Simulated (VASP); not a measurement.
# YTe (Fm-3m) in VASP: notebook

The runs below take YTe through single point, with r2SCAN.

Program: VASP 6.6.1. These are calculated values, not measurements. Logs are shortened: lines on timing, memory, paths and dates and some standing lists are left out, and cuts for length are marked.

**1. The cell of the first run**

It takes space group Fm-3m (No. 225, cubic). Conventional cell: a = 6.166 Å, b = 6.166 Å, c = 6.166 Å, α = 90.00°, β = 90.00°, γ = 90.00°. Y (site symmetry m-3m) has 6 Te at 3.08 Å within 4.1 Å. Te (site symmetry m-3m) has 6 Y at 3.08 Å within 4.1 Å.

**2. Single point, r2SCAN**

The input, POSCAR:

```
YTe
1.0
    0.0000000000      3.0832403644      3.0832403644
    3.0832403644      0.0000000000      3.0832403644
    3.0832403644      3.0832403644      0.0000000000
Y Te
1 1
Direct
    0.0000000000      0.0000000000      0.0000000000
    0.5000000000      0.5000000000      0.5000000000
```

The input, INCAR.step1:

```
PREC = Accurate
ENCUT = 550
ISMEAR = -1
SIGMA = 0.1
LREAL = False
LASPH = True
NELM = 120
NBANDS = 16
GGA = PE
ALGO = Normal
EDIFF = 1E-5
LWAVE = True
LCHARG = False
GGA_COMPAT = False
```

The input, INCAR.step2:

```
PREC = Accurate
ENCUT = 550
EDIFF = 1E-6
ISMEAR = -1
SIGMA = 0.1
LREAL = False
LASPH = True
NELM = 120
ALGO = Normal
ISIF = 2
LWAVE = False
LCHARG = False
METAGGA = R2SCAN
LMIXTAU = True
NBANDS = 16
ISTART = 1
GGA_COMPAT = False
```

The input, KPOINTS:

```
Automatic mesh
0
Gamma
  6 6 6
```

Potentials or basis: VASP PAW PBE potentials, release 64 (Y_sv, Te).

On the command line:

```bash
$ cat potpaw_PBE.64/Y_sv/POTCAR potpaw_PBE.64/Te/POTCAR > POTCAR
$ cp INCAR.step1 INCAR
$ mpirun -np 1 vasp_std > vasp.out
$ cp INCAR.step2 INCAR
$ mpirun -np 1 vasp_std > vasp.out
```

OUTCAR:

```text
PREC = Accurate
   ENCUT = 550
   EDIFF = 1E-6
   ISMEAR = -1
   LREAL = False
   LASPH = True
   NELM = 120
   ISIF = 2
   METAGGA = R2SCAN
   ISTART = 1

 ion  position               nearest neighbor table
   1  0.000  0.000  0.000-   2 3.08   2 3.08   2 3.08   2 3.08   2 3.08   2 3.08
   2  0.500  0.500  0.500-   1 3.08   1 3.08   1 3.08   1 3.08   1 3.08   1 3.08

  LATTYP: Found a face centered cubic cell.
 ALAT       =     6.1664807288

  Lattice vectors:

 A1 = (   0.0000000000,   3.0832403644,   3.0832403644)
 A2 = (   3.0832403644,   0.0000000000,   3.0832403644)
 A3 = (   3.0832403644,   3.0832403644,   0.0000000000)

Analysis of symmetry for initial positions (statically):
=====================================================================
 Subroutine PRICEL returns:
 Original cell was already a primitive cell.

 Routine SETGRP: Setting up the symmetry group for a
 face centered cubic supercell.

 Subroutine GETGRP returns: Found 48 space group operations
 (whereof 48 operations were pure point group operations)
 out of a pool of 48 trial point group operations.

The static configuration has the point symmetry O_h .

Analysis of symmetry for dynamics (positions and initial velocities):
=====================================================================
 Subroutine PRICEL returns:
 Original cell was already a primitive cell.

 Routine SETGRP: Setting up the symmetry group for a
 face centered cubic supercell.

 Subroutine GETGRP returns: Found 48 space group operations
 (whereof 48 operations were pure point group operations)
 out of a pool of 48 trial point group operations.

The dynamic configuration has the point symmetry O_h .

 Subroutine INISYM returns: Found 48 space group operations
 (whereof 48 operations are pure point group operations),
 and found     1 'primitive' translations

----------------------------------------------------------------------------------------

                                     Primitive cell

  volume of cell :      58.6209

  direct lattice vectors                    reciprocal lattice vectors
     0.000000000  3.083240364  3.083240364    -0.162167052  0.162167052  0.162167052
     3.083240364  0.000000000  3.083240364     0.162167052 -0.162167052  0.162167052
     3.083240364  3.083240364  0.000000000     0.162167052  0.162167052 -0.162167052

  length of vectors
     4.360360339  4.360360339  4.360360339     0.280881573  0.280881573  0.280881573

  position of ions in fractional coordinates (direct lattice)
     0.000000000  0.000000000  0.000000000
     0.500000000  0.500000000  0.500000000

  ion indices of the primitive-cell ions
   primitive index   ion index
                 1           1
                 2           2

----------------------------------------------------------------------------------------

 KPOINTS: Automatic mesh

Automatic generation of k-mesh.
 Grid dimensions read from file:
 generate k-points for:    6    6    6

 Generating k-lattice:

  Cartesian coordinates                     Fractional coordinates (reciprocal lattice)
    -0.027027842  0.027027842  0.027027842     0.166666667  0.000000000  0.000000000
     0.027027842 -0.027027842  0.027027842     0.000000000  0.166666667  0.000000000
     0.027027842  0.027027842 -0.027027842     0.000000000  0.000000000  0.166666667

  Length of vectors
     0.046813596  0.046813596  0.046813596

  Shift w.r.t. Gamma in fractional coordinates (k-lattice)
     0.000000000  0.000000000  0.000000000

 Subroutine IBZKPT returns following result:
 ===========================================

 Found     16 irreducible k-points:

 Following reciprocal coordinates:
            Coordinates               Weight
  0.000000  0.000000  0.000000      1.000000
  0.166667  0.000000  0.000000      8.000000
  0.333333  0.000000  0.000000      8.000000
  0.500000  0.000000  0.000000      4.000000
  0.166667  0.166667  0.000000      6.000000
  0.333333  0.166667  0.000000     24.000000
[... 8 lines left out ...]
 -0.333333  0.333333  0.166667     24.000000
 -0.333333  0.500000  0.166667     12.000000
   k-points           NKPTS =     16   k-points in BZ     NKDIM =     16   number of bands    NBANDS=     16
   number of dos      NEDOS =    301   number of ions     NIONS =      2
   total plane-waves  NPLWV =  46656
   dimension x,y,z NGX =    36 NGY =   36 NGZ =   36
   dimension x,y,z NGXF=    72 NGYF=   72 NGZF=   72
   ions per type =               1   1
   NGX,Y,Z   is equivalent  to a cutoff of  13.73, 13.73, 13.73 a.u.
   NGXF,Y,Z  is equivalent  to a cutoff of  27.45, 27.45, 27.45 a.u.
 SYSTEM =  unknown system
   PREC   = accura    normal or accurate (medium, high low for compatibility)
   ISTART =      1    job   : 0-new  1-cont  2-samecut
   ICHARG =      0    charge: 1-file 2-atom 10-const
   ISPIN  =      1    spin polarized calculation?
   LNONCOLLINEAR =      F non collinear calculations
   LSORBIT =      F    spin-orbit coupling
   LASPH  =      T    aspherical Exc in radial PAW
   ENCUT  =  550.0 eV  40.42 Ry    6.36 a.u.   8.34  8.34  8.34*2*pi/ulx,y,z
   NELM   =    120;   NELMIN=  2; NELMDL=  0     # of ELM steps
   EDIFF  = 0.1E-05   stopping-criterion for ELM
   LREAL  =      F    real-space projection
   EDIFFG = 0.1E-04   stopping-criterion for IOM
   NSW    =      0    number of steps for IOM
   IBRION =     -1    ionic relax: 0-MD 1-quasi-New 2-CG
   NFREE  =      0    steps in history (QN), initial steepest desc. (CG)
   ISIF   =      2    stress and relaxation
   ISYM   =      2    0-nonsym 1-usesym 2-fastsym
   POTIM  = 0.5000    time-step for ionic-motion
   TEBEG  =    0.0;   TEEND  =   0.0 temperature during run
   PSTRESS=    0.0 pullay stress
   NELECT =      17.0000    total number of electrons
   NUPDOWN=      -1.0000    fix difference up-down
   EMIN   =  10.00;   EMAX   =-10.00  energy-range for DOS
   EFERMI =   0.00;   METHOD = LEGACY
   ISMEAR =    -1;   SIGMA  =   0.10  broadening in eV -4-tet -1-fermi 0-gaus
   EFERMI_NEDOS =   21; number of points for ismear=-14 and -15
   IALGO  =     38    algorithm
   IMIX   =      4    mixing-type and parameters
     AMIX     =   0.40;   BMIX     =  1.00
     AMIX_MAG =   1.60;   BMIX_MAG =  1.00
  volume/ion in A,a.u.               =      29.31       197.80
  Fermi-wavevector in a.u.,A,eV,Ry     =   1.083612  2.047730 15.976161  1.174215
  Thomas-Fermi vector in A             =   2.219682
   LORBIT       =      0    0 simple, 1 ext, 2 COOP (PROOUT), +10 PAW based schemes
   METAGGA = R2SCAN    functional components
   LHFCALC =     F    Hartree Fock is set to
   AEXX    =    0.0000 exact exchange contribution
   IVDW    =     0    specifies the selected vdW correction
   LEPSILON=     F    determine dielectric tensor
   LRPA    =     F    only Hartree local field effects (RPA)
 non-spin polarized calculation
  energy-cutoff  :      550.00
  volume of cell :       58.62
 maximum number of plane-waves:      1759
 NGX is ok and might be reduce to    36
   NGX = 17   NGY = 17   NGZ = 17

 number of electron      16.9999999 magnetization

 Free energy of the ion-electron system (eV)
  ---------------------------------------------------
  ext. energy  EPLUGINS =         0.00000000
  ---------------------------------------------------
  free energy    TOTEN  =       -48.78062021 eV

  energy without entropy =      -48.74683301  energy(sigma->0) =      -48.76372661

 E-fermi :   6.9890     XC(G=0): -10.2202

 val. band max:        6.8165151743   @ k =   0.5000   0.3333   0.1667
 cond. band min:       7.0109323221   @ k =   0.1667   0.0000   0.0000
 fundamental gap:      0.1944171477
 Fermi energy:         6.9890334604

 k-point     1 :       0.0000    0.0000    0.0000
  band No.  band energies     occupation
      1     -38.6978      2.00000
      2     -18.0257      2.00000
      3     -18.0257      2.00000
      4     -18.0257      2.00000
      5      -6.9217      2.00000
      6       4.2898      2.00000
[... 8 lines left out ...]
     15      12.5526      0.00000
     16      17.0502      0.00000

 k-point     2 :       0.1667    0.0000    0.0000
  band No.  band energies     occupation
      1     -38.6963      2.00000
      2     -18.0574      2.00000
      3     -18.0269      2.00000
      4     -18.0269      2.00000
      5      -6.6881      2.00000
      6       2.8611      2.00000
[... 8 lines left out ...]
     15      13.2376      0.00000
     16      15.0774      0.00000

 k-point     3 :       0.3333    0.0000    0.0000
  band No.  band energies     occupation
      1     -38.6934      2.00000
      2     -18.1195      2.00000
      3     -18.0294      2.00000
      4     -18.0294      2.00000
      5      -6.1521      2.00000
      6       1.0480      2.00000
[... 8 lines left out ...]
     15      13.2392      0.00000
     16      13.2392      0.00000

 k-point     4 :       0.5000    0.0000    0.0000
  band No.  band energies     occupation
      1     -38.6919      2.00000
      2     -18.1500      2.00000
      3     -18.0306      2.00000
      4     -18.0306      2.00000
      5      -5.8321      2.00000
      6       0.2807      2.00000
[... 8 lines left out ...]
     15      12.2300      0.00000
     16      12.2300      0.00000
[... 172 lines left out ...]
 k-point    14 :       0.5000    0.3333    0.1667
  band No.  band energies     occupation
      1     -38.6913      2.00000
      2     -18.1089      2.00000
      3     -18.0661      2.00000
      4     -18.0429      2.00000
      5      -6.0296      2.00000
      6       1.1458      2.00000
[... 8 lines left out ...]
     15      12.7033      0.00000
     16      13.5336      0.00000

 k-point    15 :      -0.3333    0.3333    0.1667
  band No.  band energies     occupation
      1     -38.6903      2.00000
      2     -18.1129      2.00000
      3     -18.0754      2.00000
      4     -18.0502      2.00000
      5      -5.9072      2.00000
      6       1.1777      2.00000
[... 8 lines left out ...]
     15      13.3814      0.00000
     16      13.9402      0.00000

 k-point    16 :      -0.3333    0.5000    0.1667
  band No.  band energies     occupation
      1     -38.6897      2.00000
      2     -18.1038      2.00000
      3     -18.0767      2.00000
      4     -18.0660      2.00000
      5      -5.9744      2.00000
      6       1.5961      2.00000
[... 8 lines left out ...]
     15      13.8948      0.00000
     16      14.4016      0.00000

------------------------ aborting loop because EDIFF is reached ----------------------------------------

  FORCE on cell =-STRESS in cart. coord.  units (eV):
  Direction    XX          YY          ZZ          XY          YZ          ZX
  --------------------------------------------------------------------------------------
  -------------------------------------------------------------------------------------
  Total        0.0023406      0.0023406      0.0023406      0.0000000     -0.0000000      0.0000000
  in kB        0.0639700      0.0639700      0.0639700      0.0000000     -0.0000000      0.0000000
  external PRESSURE =       0.0639700 kB  Pullay stress =       0.0000000 kB

 VOLUME and BASIS-vectors are now :
 -----------------------------------------------------------------------------
  energy-cutoff  :      550.00
  volume of cell :       58.62
      direct lattice vectors                 reciprocal lattice vectors
     0.000000000  3.083240364  3.083240364    -0.162167052  0.162167052  0.162167052
     3.083240364  0.000000000  3.083240364     0.162167052 -0.162167052  0.162167052
     3.083240364  3.083240364  0.000000000     0.162167052  0.162167052 -0.162167052

 POSITION                                       TOTAL-FORCE (eV/Angst)
 -----------------------------------------------------------------------------------
      0.00000      0.00000      0.00000         0.000000      0.000000     -0.000000
      3.08324      3.08324      3.08324        -0.000000      0.000000      0.000000
 -----------------------------------------------------------------------------------
    total drift:                                0.000000      0.000000      0.000000

  FREE ENERGIE OF THE ION-ELECTRON SYSTEM (eV)
  ---------------------------------------------------
  free  energy   TOTEN  =       -48.7806202085 eV

  energy  without entropy=      -48.7468330127  energy(sigma->0) =      -48.76372661
```

Run time: 45 s. Hardware: 1 thread of Intel Xeon 6975P-C (Granite Rapids), shared host; peak memory 0.23 GiB.

Results:

- Free energy: -48.7806 eV
- Pressure: 0.0 GPa
- Band gap on the k mesh: zero (an odd number of electrons rules out a gap without spin polarisation)

Caveat: the PAW data sets were made with another functional, which shifts forces and pressure a little; spin-orbit coupling is left out, which moves the levels of the heavy elements.

**3. Single point, r2SCAN**

This run uses another cell than the first one, of 29.02 Å³/atom.

The input, POSCAR:

```
YTe
1.0
    0.0000000000      3.0729284466      3.0729284466
    3.0729284466      0.0000000000      3.0729284466
    3.0729284466      3.0729284466      0.0000000000
Y Te
1 1
Direct
    0.0000000000      0.0000000000      0.0000000000
    0.5000000000      0.5000000000      0.5000000000
```

The input, INCAR.step1:

```
SYSTEM = YTe
  PREC = Accurate
  ENCUT = 550
  ISMEAR = -1
  SIGMA = 0.1
  LREAL = .False.
  LASPH = .True.
  NELM = 120
  NBANDS = 16
  GGA = PE
  ALGO = Normal
  EDIFF = 1E-5
  LWAVE = .True.
  LCHARG = .False.
  GGA_COMPAT = .False.
```

The input, INCAR.step2:

```
SYSTEM = YTe
  PREC = Accurate
  ENCUT = 550
  EDIFF = 1E-6
  ISMEAR = -1
  SIGMA = 0.1
  LREAL = .False.
  LASPH = .True.
  NELM = 120
  ALGO = Normal
  ISIF = 2
  LWAVE = .False.
  LCHARG = .False.
  METAGGA = R2SCAN
  LMIXTAU = .True.
  NBANDS = 16
  ISTART = 1
  GGA_COMPAT = .False.
```

The input, KPOINTS:

```
Automatic mesh
0
Gamma
  6 6 6
  0 0 0
```

Potentials or basis: VASP PAW PBE potentials, release 64 (Y_sv, Te).

On the command line:

```bash
$ cat potpaw_PBE.64/Y_sv/POTCAR potpaw_PBE.64/Te/POTCAR > POTCAR
$ cp INCAR.step1 INCAR
$ mpirun -np 1 vasp_std > vasp.out
$ cp INCAR.step2 INCAR
$ mpirun -np 1 vasp_std > vasp.out
```

Wall time 41 s (1 thread of Intel Xeon 6975P-C (Granite Rapids), shared host); peak memory 0.23 GiB.

Results (log left out):

| Quantity | Value |
| --- | --- |
| Free energy | -48.7793 eV |
| Pressure | 0.7 GPa |
| Band gap on the k mesh | zero (an odd number of electrons rules out a gap without spin polarisation) |

Levels at points of the mesh, in eV from the Fermi level:
| k point | band 5 | band 6 | band 7 | band 8 | band 9 | band 10 | band 11 | band 12 |
| --- | --- | --- | --- | --- | --- | --- | --- | --- |
| (0.00, 0.00, 0.00) | -13.95 | -2.69 | -2.69 | -2.69 | -0.30 | -0.30 | -0.30 | 0.29 |
| (0.50, 0.00, 0.00) | -12.83 | -6.74 | -4.57 | -4.57 | 1.63 | 1.79 | 1.79 | 1.96 |
| (0.50, 0.50, 0.00) | -13.11 | -5.63 | -3.84 | -3.84 | -1.94 | 1.21 | 1.59 | 2.55 |

Caveat: the PAW data sets were made with another functional, which shifts forces and pressure a little; spin-orbit coupling is left out, which moves the levels of the heavy elements.

**4. Single point, r2SCAN**

The input, POSCAR:

```
YTe
1.0
    0.0000000000      3.0832403644      3.0832403644
    3.0832403644      0.0000000000      3.0832403644
    3.0832403644      3.0832403644      0.0000000000
Y Te
1 1
Direct
    0.0000000000      0.0000000000      0.0000000000
    0.5000000000      0.5000000000      0.5000000000
```

The input, INCAR.step1:

```
SYSTEM = YTe
PREC     = Accurate       ! precision mode
ENCUT    = 550            ! plane-wave cutoff, eV
ISMEAR   = -1             ! smearing method
SIGMA    = 0.1            ! smearing width, eV
LREAL    = .FALSE.        ! projectors in reciprocal space
LASPH    = .TRUE.         ! aspherical terms in the spheres
NELM     = 120            ! most SCF steps
NBANDS   = 16             ! bands
GGA      = PE             ! functional
ALGO     = Normal         ! electronic algorithm
EDIFF    = 1E-5           ! SCF threshold, eV
LWAVE    = .TRUE.         ! write WAVECAR
LCHARG   = .FALSE.        ! write CHGCAR
GGA_COMPAT= .FALSE.
```

The input, INCAR.step2:

```
SYSTEM = YTe
PREC     = Accurate       ! precision mode
ENCUT    = 550            ! plane-wave cutoff, eV
EDIFF    = 1E-6           ! SCF threshold, eV
ISMEAR   = -1             ! smearing method
SIGMA    = 0.1            ! smearing width, eV
LREAL    = .FALSE.        ! projectors in reciprocal space
LASPH    = .TRUE.         ! aspherical terms in the spheres
NELM     = 120            ! most SCF steps
ALGO     = Normal         ! electronic algorithm
ISIF     = 2              ! what is computed and relaxed
LWAVE    = .FALSE.        ! write WAVECAR
LCHARG   = .TRUE.         ! write CHGCAR
METAGGA  = R2SCAN         ! meta-GGA
LMIXTAU  = .TRUE.       
LELF     = .TRUE.         ! ELF
LVHAR    = .TRUE.       
NBANDS   = 16             ! bands
ISTART   = 1            
GGA_COMPAT= .FALSE.
```

The input, KPOINTS:

```
regular mesh
0
G
  6 6 6
  0 0 0
```

On the command line:

```bash
$ cat potpaw_PBE.64/Y_sv/POTCAR potpaw_PBE.64/Te/POTCAR > POTCAR
$ cp INCAR.step1 INCAR
$ mpirun -np 1 vasp_std > vasp.out
$ cp INCAR.step2 INCAR
$ mpirun -np 1 vasp_std > vasp.out
```

It took 44 s on 1 thread of Intel Xeon 6975P-C (Granite Rapids), shared host; peak memory 0.23 GiB.

The run converged. Its results:

- Free energy: -48.7806 eV
- Pressure: 0.0 GPa
- Band gap on the k mesh: zero (an odd number of electrons rules out a gap without spin polarisation)

Levels at points of the mesh, in eV from the Fermi level:
```csv
k point,band 4,band 5,band 6,band 7,band 8,band 9,band 10,band 11,band 12,band 13
"(0.00, 0.00, 0.00)",-25.01,-13.91,-2.70,-2.70,-2.70,-0.29,-0.29,-0.29,0.28,0.28
"(0.50, 0.00, 0.00)",-25.02,-12.82,-6.71,-4.55,-4.55,1.61,1.77,1.77,1.93,4.49
"(0.50, 0.50, 0.00)",-25.05,-13.08,-5.62,-3.84,-3.84,-1.92,1.19,1.54,2.51,2.51
```

Caveat: the PAW data sets were made with another functional, which shifts forces and pressure a little; spin-orbit coupling is left out, which moves the levels of the heavy elements.
